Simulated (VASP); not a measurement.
Input of a VASP 6.6.1 run:

INCAR

```
PREC = Accurate
ENCUT = 520
EDIFF = 1E-6
ISMEAR = 0
SIGMA = 0.1
LREAL = False
LASPH = True
NELM = 100
ALGO = Normal
ISIF = 2
LWAVE = False
LCHARG = False
GGA = PE
NBANDS = 28
```

KPOINTS

```
Automatic mesh
0
Gamma
  3 3 4
```

POSCAR

```
Si
1.0
    5.9271797900      0.0000000000      0.0000000000
   -2.9635898900      5.1330882700      0.0000000000
    0.0000000000      0.0000000000      5.0668412900
Si
9
Direct
    0.7639963300      0.2876489900      0.5976914600
    0.7123510100      0.4763473400      0.2643581200
    0.5236526600      0.2360036700      0.9310247900
    0.2876489900      0.7639963300      0.4023085400
    0.4763473400      0.7123510100      0.7356418800
    0.2360036700      0.5236526600      0.0689752100
    0.8709721100      0.0000000000      0.6666666700
    0.0000000000      0.8709721100      0.3333333300
    0.1290278900      0.1290278900      0.0000000000
```

Potentials or basis: VASP PAW PBE potentials, release 64 (Si).

Run with:

```console
$ cat potpaw_PBE.64/Si/POTCAR > POTCAR
$ mpirun -np 1 vasp_std > vasp.out
```

**Question.** What does it give for the band gap on the k mesh?

**Answer.** Zero (band 18 reaches 7.89 eV, above the bottom of band 19 at 7.30 eV).

**Question.** Predict the pressure.

**Answer.** 32.3 GPa.

**Question.** What does it give for the largest force?

**Answer.** 1.282 eV/Å.

Forces in eV/Å, atoms in the order of the input:
```
Si   0.423  1.031 -0.634
Si  -1.104 -0.149 -0.634
Si   0.681 -0.882 -0.634
Si   0.681  0.882  0.634
Si   0.423 -1.031  0.634
Si  -1.104  0.149  0.634
Si   1.197  0.000  0.000
Si  -0.599  1.037  0.000
Si  -0.599 -1.037  0.000
```

Caveat: the k points lie up to 0.41 Å⁻¹ apart; forces of over 1 eV/Å act on the atoms, so gaps and moduli don't describe the material at rest.

The PBE single point behind this (9 atoms in its input) took 49 s on one MPI rank of AMD EPYC 7R13 (Zen 3). The host was shared with other jobs, which can slow a run.
